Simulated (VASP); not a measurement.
# MnF2 with LDA + U: from relaxation to properties, part 13 of 14

Aim: relax MnF2 with LDA + U, compute its properties on that cell and hold them against experiment. The start is a cell from a database of measured crystal structures.

VASP 6.6.1, plane waves and PAW; the level of theory is named at each step.

Still holding for the runs below: The magnetic order is the lowest of the few collinear ones that converged above; longer or canted patterns were not tried.

So far, gap on the k-mesh (eV): step 2 (magnetic order: ferromagnetic) 2.42; step 10 (density, ELF and potential (LDA + U)) 3.46; step 12 (total and projected DOS (LDA + U)) 3.46; step 14 (optical spectrum (LDA + U)) 3.46; step 15 (core-level energies (LDA + U)) 3.46. The relaxed cell has a = 4.802, c = 3.256 Å (conventional setting).

## Step 16: Bands along the symmetry lines (LDA + U), changed input

Level of this step: LDA, DFT+U (Mn d 5 eV), spin-polarised from an antiferromagnetic start; plane waves and PAW (Mn_pv, F) (VASP).

The mesh alone shows little of the dispersion and can miss band extrema, so KPOINTS_OPT adds a path through the symmetry points after the self-consistent cycle. Some settings are moved from the usual, to see what they do.

The input, INCAR:

```
SYSTEM = MnF2
PREC = Accurate
ENCUT = 520
EDIFF = 1E-06
NELM = 100
ISMEAR = 0
SIGMA = 0.05
LREAL = .FALSE.
ALGO = Normal
GGA = CA
NBANDS = 46
ISPIN = 2
MAGMOM = 4.654 -4.654 -0.019 0.019 -0.019 0.019
LDAU = .TRUE.
LDAUTYPE = 2
LDAUL = 2 -1
LDAUU = 5 0
LDAUJ = 0 0
LDAUPRINT = 1
LASPH = .TRUE.
LMAXMIX = 4
LORBIT = 11
LWAVE = .FALSE.
LCHARG = .FALSE.
KPAR = 8
IMIX = 1
AMIX = 0.2
```

The input, POSCAR:

```
MnF2
1.0
    4.8023731950      0.0000000000      0.0000000000
    0.0000000000      4.8023731950      0.0000000000
    0.0000000000      0.0000000000      3.2560256651
Mn F
2 4
Direct
    0.0000000000      0.0000000000      0.0000000000
    0.5000000000      0.5000000000      0.5000000000
    0.3044539240      0.3044539240      0.0000000000
    0.1955460760      0.8044539240      0.5000000000
    0.6955460760      0.6955460760      0.0000000000
    0.8044539240      0.1955460760      0.5000000000
```

The input, KPOINTS:

```
Automatic mesh
0
Gamma
5 5 7
0 0 0
```

The input, KPOINTS_OPT:

```
Line mode
16
Line-mode
Reciprocal
  0.00000000   0.00000000   0.00000000 GAMMA
  0.00000000   0.50000000   0.00000000 X

  0.00000000   0.50000000   0.00000000 X
  0.50000000   0.50000000   0.00000000 M

  0.50000000   0.50000000   0.00000000 M
  0.00000000   0.00000000   0.00000000 GAMMA

  0.00000000   0.00000000   0.00000000 GAMMA
  0.00000000   0.00000000   0.50000000 Z

  0.00000000   0.00000000   0.50000000 Z
  0.00000000   0.50000000   0.50000000 R

  0.00000000   0.50000000   0.50000000 R
  0.50000000   0.50000000   0.50000000 A

  0.50000000   0.50000000   0.50000000 A
  0.00000000   0.00000000   0.50000000 Z

  0.00000000   0.50000000   0.00000000 X
  0.00000000   0.50000000   0.50000000 R

  0.50000000   0.50000000   0.00000000 M
  0.50000000   0.50000000   0.50000000 A
```

PAW data sets: Mn_pv and F (LDA family, release 64).

The run is started by

```sh
> mpirun -np 8 vasp_std
```

Output:

```text
[... set-up lines as in an earlier step ...]
 entering main loop
       N       E                     dE             d eps       ncg     rms          rms(c)
[... 5 cycles as in an earlier step ...]
DAV:   6    -0.405668300971E+02   -0.10059E+01   -0.26430E+00  5226   0.137E+01    0.188E+01
DAV:   7    -0.401282809827E+02    0.43855E+00   -0.13497E+00  5060   0.745E+00    0.165E+01
DAV:   8    -0.399670485985E+02    0.16123E+00   -0.19131E-01  5192   0.293E+00    0.139E+01
DAV:   9    -0.398972376968E+02    0.69811E-01   -0.45913E-02  4930   0.153E+00    0.114E+01
DAV:  10    -0.398606656962E+02    0.36572E-01   -0.12036E-02  5210   0.801E-01    0.928E+00
DAV:  11    -0.398389678491E+02    0.21698E-01   -0.32711E-03  4950   0.535E-01    0.748E+00
DAV:  12    -0.398255869910E+02    0.13381E-01   -0.17873E-03  4982   0.381E-01    0.601E+00
DAV:  13    -0.398172482330E+02    0.83388E-02   -0.10164E-03  4782   0.292E-01    0.482E+00
DAV:  14    -0.398120401805E+02    0.52081E-02   -0.63135E-04  4880   0.229E-01    0.387E+00
DAV:  15    -0.398087903691E+02    0.32498E-02   -0.39679E-04  4770   0.181E-01    0.310E+00
DAV:  16    -0.398067657548E+02    0.20246E-02   -0.25865E-04  4768   0.144E-01    0.248E+00
DAV:  17    -0.398055062130E+02    0.12595E-02   -0.15989E-04  4732   0.115E-01    0.199E+00
DAV:  18    -0.398047238186E+02    0.78239E-03   -0.10502E-04  4730   0.917E-02    0.159E+00
DAV:  19    -0.398042387644E+02    0.48505E-03   -0.65555E-05  4666   0.731E-02    0.128E+00
DAV:  20    -0.398039385474E+02    0.30022E-03   -0.42612E-05  4726   0.584E-02    0.102E+00
DAV:  21    -0.398037531195E+02    0.18543E-03   -0.26679E-05  4648   0.467E-02    0.818E-01
DAV:  22    -0.398036388456E+02    0.11427E-03   -0.17335E-05  4670   0.373E-02    0.655E-01
DAV:  23    -0.398035686104E+02    0.70235E-04   -0.10941E-05  4618   0.298E-02    0.524E-01
DAV:  24    -0.398035255698E+02    0.43041E-04   -0.70812E-06  4658   0.238E-02    0.420E-01
DAV:  25    -0.398034992841E+02    0.26286E-04   -0.45066E-06  4578   0.190E-02    0.336E-01
DAV:  26    -0.398034832892E+02    0.15995E-04   -0.28233E-06  4202   0.152E-02    0.269E-01
DAV:  27    -0.398034735965E+02    0.96926E-05   -0.19191E-06  3724   0.127E-02    0.215E-01
DAV:  28    -0.398034677656E+02    0.58310E-05   -0.12368E-06  3076   0.101E-02    0.172E-01
DAV:  29    -0.398034642776E+02    0.34880E-05   -0.82459E-07  2480   0.808E-03    0.138E-01
DAV:  30    -0.398034622073E+02    0.20703E-05   -0.52789E-07  2364   0.649E-03    0.110E-01
DAV:  31    -0.398034609896E+02    0.12177E-05   -0.35561E-07  2322   0.526E-03    0.885E-02
DAV:  32    -0.398034602820E+02    0.70761E-06   -0.23047E-07  2226   0.424E-03
   1 F= -.39803460E+02 E0= -.39803460E+02  d E =-.146459E-32  mag=     0.0000
 Start KPOINTS_OPT (optional k-point list driver)
k-point batch [1-24\144]
       N       E                     dE             ncg
DAV:   1    -0.145840299192E+04   -0.16275E+05     4438
DAV:   2    -0.166749745592E+05   -0.15217E+05     4440
DAV:   3    -0.180575302458E+05   -0.13826E+04     5012
DAV:   4    -0.180804427883E+05   -0.22913E+02     4958
DAV:   5    -0.180807040168E+05   -0.26123E+00     4950
DAV:   6    -0.180807112963E+05   -0.72795E-02     4978
DAV:   7    -0.180807115951E+05   -0.29885E-03     5242
DAV:   8    -0.180807116087E+05   -0.13538E-04     4136
DAV:   9    -0.180807116093E+05   -0.58878E-06     2912
[...]
k-point batch [121-144\144]
       N       E                     dE             ncg
DAV:   1    -0.147020940991E+04   -0.43571E+05     4464
DAV:   2    -0.167229524359E+05   -0.15253E+05     4514
DAV:   3    -0.181136350063E+05   -0.13907E+04     4952
DAV:   4    -0.181373565712E+05   -0.23722E+02     4892
DAV:   5    -0.181376149719E+05   -0.25840E+00     5014
DAV:   6    -0.181376217173E+05   -0.67453E-02     4950
DAV:   7    -0.181376219804E+05   -0.26313E-03     5156
DAV:   8    -0.181376219919E+05   -0.11525E-04     4030
DAV:   9    -0.181376219924E+05   -0.50456E-06     2784
```

The job ended after 66 s (8 MPI ranks of Intel Xeon 6975P-C (Granite Rapids), shared host; peak memory 2.6 GiB; 8.6 min of CPU time).

Parts of OUTCAR (step 16):

```text
   NELECT =      54.0000    total number of electrons

atom =   1  type =  1  l = 2

 onsite density matrix

spin component  1

  0.9740  0.0000 -0.0217  0.0000 -0.0000
  0.0000  0.9673  0.0000 -0.0189  0.0000
 -0.0217  0.0000  0.9611  0.0000  0.0000
  0.0000 -0.0189  0.0000  0.9673  0.0000
 -0.0000  0.0000  0.0000  0.0000  0.9485

spin component  2

  0.0502  0.0000 -0.0276  0.0000  0.0000
  0.0000  0.0410  0.0000 -0.0230  0.0000
 -0.0276  0.0000  0.0351  0.0000 -0.0000
  0.0000 -0.0230  0.0000  0.0410  0.0000
  0.0000  0.0000 -0.0000  0.0000  0.0156

 occupancies and eigenvectors

  o =  0.0141  v =  0.0000  0.0000  0.0000  0.0000  0.0000 -0.6067  0.0000 -0.7949  0.0000 -0.0000      0.0000  0.0000  0.0000  0.0000  0.0000  0.0000  0.0000  0.0000  0.0000  0.0000
  o =  0.0156  v =  0.0000  0.0000  0.0000  0.0000  0.0000 -0.0000 -0.0000 -0.0000  0.0000  1.0000      0.0000  0.0000  0.0000  0.0000  0.0000  0.0000  0.0000  0.0000  0.0000  0.0000
  o =  0.0180  v =  0.0000  0.0000  0.0000  0.0000  0.0000  0.0000 -0.7071  0.0000 -0.7071 -0.0000      0.0000  0.0000  0.0000  0.0000  0.0000  0.0000  0.0000  0.0000  0.0000  0.0000
  o =  0.0640  v =  0.0000  0.0000  0.0000  0.0000  0.0000  0.0000  0.7071  0.0000 -0.7071  0.0000      0.0000  0.0000  0.0000  0.0000  0.0000  0.0000  0.0000  0.0000  0.0000  0.0000
  o =  0.0713  v =  0.0000  0.0000  0.0000  0.0000  0.0000 -0.7949  0.0000  0.6067  0.0000 -0.0000      0.0000  0.0000  0.0000  0.0000  0.0000  0.0000  0.0000  0.0000  0.0000  0.0000
  o =  0.9449  v = -0.5981  0.0000 -0.8015  0.0000 -0.0000  0.0000  0.0000  0.0000  0.0000  0.0000      0.0000  0.0000  0.0000  0.0000  0.0000  0.0000  0.0000  0.0000  0.0000  0.0000
  o =  0.9484  v =  0.0000 -0.7071  0.0000 -0.7071  0.0000  0.0000  0.0000  0.0000  0.0000  0.0000      0.0000  0.0000  0.0000  0.0000  0.0000  0.0000  0.0000  0.0000  0.0000  0.0000
  o =  0.9485  v =  0.0000 -0.0000  0.0000  0.0000 -1.0000  0.0000  0.0000  0.0000  0.0000  0.0000      0.0000  0.0000  0.0000  0.0000  0.0000  0.0000  0.0000  0.0000  0.0000  0.0000
  o =  0.9862  v =  0.0000 -0.7071  0.0000  0.7071  0.0000  0.0000  0.0000  0.0000  0.0000  0.0000      0.0000  0.0000  0.0000  0.0000  0.0000  0.0000  0.0000  0.0000  0.0000  0.0000
  o =  0.9901  v = -0.8015  0.0000  0.5981  0.0000  0.0000  0.0000  0.0000  0.0000  0.0000  0.0000      0.0000  0.0000  0.0000  0.0000  0.0000  0.0000  0.0000  0.0000  0.0000  0.0000

atom =   2  type =  1  l = 2

 onsite density matrix

spin component  1

  0.0502  0.0000  0.0276  0.0000  0.0000
  0.0000  0.0410  0.0000  0.0230  0.0000
  0.0276  0.0000  0.0351  0.0000  0.0000
  0.0000  0.0230  0.0000  0.0410  0.0000
  0.0000  0.0000  0.0000  0.0000  0.0156

spin component  2

  0.9740  0.0000  0.0217  0.0000 -0.0000
  0.0000  0.9673  0.0000  0.0189  0.0000
  0.0217  0.0000  0.9611  0.0000 -0.0000
  0.0000  0.0189  0.0000  0.9673  0.0000
 -0.0000  0.0000 -0.0000  0.0000  0.9485

 occupancies and eigenvectors

  o =  0.0141  v = -0.6067  0.0000  0.7949 -0.0000 -0.0000  0.0000  0.0000  0.0000  0.0000  0.0000      0.0000  0.0000  0.0000  0.0000  0.0000  0.0000  0.0000  0.0000  0.0000  0.0000
  o =  0.0156  v = -0.0000  0.0000  0.0000 -0.0000  1.0000  0.0000  0.0000  0.0000  0.0000  0.0000      0.0000  0.0000  0.0000  0.0000  0.0000  0.0000  0.0000  0.0000  0.0000  0.0000
  o =  0.0180  v =  0.0000  0.7071 -0.0000 -0.7071 -0.0000  0.0000  0.0000  0.0000  0.0000  0.0000      0.0000  0.0000  0.0000  0.0000  0.0000  0.0000  0.0000  0.0000  0.0000  0.0000
  o =  0.0640  v = -0.0000 -0.7071 -0.0000 -0.7071 -0.0000  0.0000  0.0000  0.0000  0.0000  0.0000      0.0000  0.0000  0.0000  0.0000  0.0000  0.0000  0.0000  0.0000  0.0000  0.0000
  o =  0.0713  v = -0.7949  0.0000 -0.6067  0.0000 -0.0000  0.0000  0.0000  0.0000  0.0000  0.0000      0.0000  0.0000  0.0000  0.0000  0.0000  0.0000  0.0000  0.0000  0.0000  0.0000
  o =  0.9449  v =  0.0000  0.0000  0.0000  0.0000  0.0000 -0.5981  0.0000  0.8015  0.0000 -0.0000      0.0000  0.0000  0.0000  0.0000  0.0000  0.0000  0.0000  0.0000  0.0000  0.0000
  o =  0.9484  v =  0.0000  0.0000  0.0000  0.0000  0.0000  0.0000  0.7071  0.0000 -0.7071 -0.0000      0.0000  0.0000  0.0000  0.0000  0.0000  0.0000  0.0000  0.0000  0.0000  0.0000
  o =  0.9485  v =  0.0000  0.0000  0.0000  0.0000  0.0000  0.0000 -0.0000 -0.0000  0.0000 -1.0000      0.0000  0.0000  0.0000  0.0000  0.0000  0.0000  0.0000  0.0000  0.0000  0.0000
  o =  0.9862  v =  0.0000  0.0000  0.0000  0.0000  0.0000  0.0000  0.7071  0.0000  0.7071 -0.0000      0.0000  0.0000  0.0000  0.0000  0.0000  0.0000  0.0000  0.0000  0.0000  0.0000
  o =  0.9901  v =  0.0000  0.0000  0.0000  0.0000  0.0000 -0.8015  0.0000 -0.5981  0.0000  0.0000      0.0000  0.0000  0.0000  0.0000  0.0000  0.0000  0.0000  0.0000  0.0000  0.0000

 E-fermi :   1.8641

 spin component 1
 k-point     1 :       0.0000    0.0000    0.0000
  band No.  band energies     occupation
    ...
     23      -0.5967      1.00000
     24      -0.3958      1.00000
     25      -0.0851      1.00000
     26       0.9782      1.00000
     27       1.4081      1.00000
     28       4.9080      0.00000
     29       7.0344      0.00000
     30       7.7459      0.00000
     31       7.8042      0.00000
     32       8.6587      0.00000
    ...

 k-point     2 :       0.2000    0.0000    0.0000
  band No.  band energies     occupation
    ...
     23      -0.5603      1.00000
     24      -0.3696      1.00000
     25      -0.0484      1.00000
     26       1.1071      1.00000
     27       1.4237      1.00000
     28       5.3807      0.00000
     29       7.0621      0.00000
     30       7.7361      0.00000
     31       7.7884      0.00000
     32       8.5901      0.00000
    ...

  Total        0.0366522      0.0366522      0.0146333      0.0000000      0.0000000      0.0000000
  in kB        0.7820075      0.7820075      0.3122148      0.0000000      0.0000000      0.0000000
  external PRESSURE =       0.6254099 kB  Pullay stress =       0.0000000 kB

 POSITION                                       TOTAL-FORCE (eV/Angst)
 -----------------------------------------------------------------------------------
      0.00000      0.00000      0.00000         0.000000      0.000000      0.000000
      2.40119      2.40119      1.62801         0.000000      0.000000      0.000000
      1.46210      1.46210      0.00000        -0.002598     -0.002598     -0.000000
      0.93909      3.86329      1.62801         0.002598     -0.002598     -0.000000
      3.34027      3.34027      0.00000         0.002598      0.002598      0.000000
      3.86329      0.93909      1.62801        -0.002598      0.002598      0.000000
 -----------------------------------------------------------------------------------
    total drift:                                0.000000      0.000000      0.000000

  FREE ENERGIE OF THE ION-ELECTRON SYSTEM (eV)
  ---------------------------------------------------
  free  energy   TOTEN  =       -39.8034602820 eV

  energy  without entropy=      -39.8034602820  energy(sigma->0) =      -39.80346028

[... 11 parts as in an earlier step ...]

[... 10 further parts left out ...]
```

IMIX and AMIX act on the way to self-consistency or on speed; a fully converged result doesn't depend on them, though slow mixing can meet EDIFF with the stress still off.

Numbers from this step:

```
SCF cycles                        : 32
bands                             : 46
Fermi energy                      : 1.864 eV
pressure                          : 0.06254 GPa
least gap on mesh and path        : 3.455 eV
least direct gap on mesh and path : 3.500 eV
valence top at k                  : 0, 0.5, 0
```

(Part 13 of 14 ends here.)

[Lines on the potential files, build, host, timing and source positions are cut from VASP's logs without a mark.]

[Logs are printed without paths, hosts, clocks, repeated set-up lines and the standing remarks that a program may print on its own settings, such as how far it seeks lower states.]

[Hosts, paths, dates, database ids (printed as entryN), source tags and the programs' standing remarks are cut or masked in the printed files.]

[A measured line is paired with the nearest computed mode of its activity, which favours agreement.]

[In band tables of VASP the shares of atoms and orbitals are scaled to a sum of 1 inside the atoms' spheres.]
